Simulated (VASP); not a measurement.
Here is the system:

```
CELL_PARAMETERS angstrom
      4.70000     0.00000     0.00000
      0.00000     4.70000     0.00000
      0.00000     0.00000     4.70000
ATOMIC_POSITIONS crystal
  Si 0.15856 0.33216 0.65507
  Si 0.66083 0.15970 0.33890
  Si 0.84771 0.84125 0.83296
  Si 0.33804 0.66459 0.17162
  Ru 0.87362 0.62336 0.37257
  Ru 0.36440 0.87491 0.62566
  Ru 0.13196 0.12441 0.13138
  Ru 0.62487 0.37962 0.87184
```

Method: revPBE GGA, VASP's PBE PAW potentials (set 64) (plane waves; VASP). Numerical set-up: 300 eV cut-off, 4×4×4 Γ-centred mesh, Fermi-Dirac smearing of 0.020 eV, potentials Si Ru_pv.

At this cut-off the stress carries a Pulay error, which pulls relaxed volumes low.

**Question.** Which forces act on the atoms, in eV/Å?

**Answer.** 
```json
[
 {"atom": "Si1", "Fx": "0.163", "Fy": "0.269", "Fz": "0.557"},
 {"atom": "Si2", "Fx": "0.069", "Fy": "0.091", "Fz": "-0.227"},
 {"atom": "Si3", "Fx": "-0.615", "Fy": "-0.096", "Fz": "0.092"},
 {"atom": "Si4", "Fx": "0.215", "Fy": "-0.435", "Fz": "-0.646"},
 {"atom": "Ru5", "Fx": "-0.653", "Fy": "0.576", "Fz": "-0.306"},
 {"atom": "Ru6", "Fx": "0.822", "Fy": "-0.416", "Fz": "0.815"},
 {"atom": "Ru7", "Fx": "-0.352", "Fy": "0.615", "Fz": "-0.195"},
 {"atom": "Ru8", "Fx": "0.350", "Fy": "-0.603", "Fz": "-0.090"}
]
```

**Question.** Give the stress tensor in GPa (positive for a compressed cell).

**Answer.** 
```
 6.85  -0.40   0.10
-0.40   9.15   0.36
 0.10   0.36   9.77
```
The pressure is its mean diagonal, 8.59 GPa.

The structure is a typed RuSi crystal. The cell was not relaxed at this level, atoms are displaced from their ideal sites.
